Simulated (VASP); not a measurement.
A 62-atom supercell of CdTe (zinc blende) holds Cd vacancy with a neighbouring Te vacancy in charge state +0. It is relaxed twice, with the total moment held at 0 and at 2 μB. All values below come from PBE GGA, VASP's PBE PAW potentials (set 64) (plane waves; VASP). Numerical set-up: PREC = Normal, LREAL = Auto, ISYM = 0, EDIFF = 1E-5, 400 eV cut-off, 1×1×1 Γ-centred mesh, Gaussian smearing of 0.050 eV, potentials Cd Te.

The supercell is sampled at Γ alone, which is coarse: total energies, pressure and levels can be off, energies of defects by several tenths of an eV.

Q: Which spin state lies lower, and by how much?

A: The state with 0 μB lies lower, by 0.58 eV.

The cell is a supercell with a defect, built from CdTe (zinc blende).
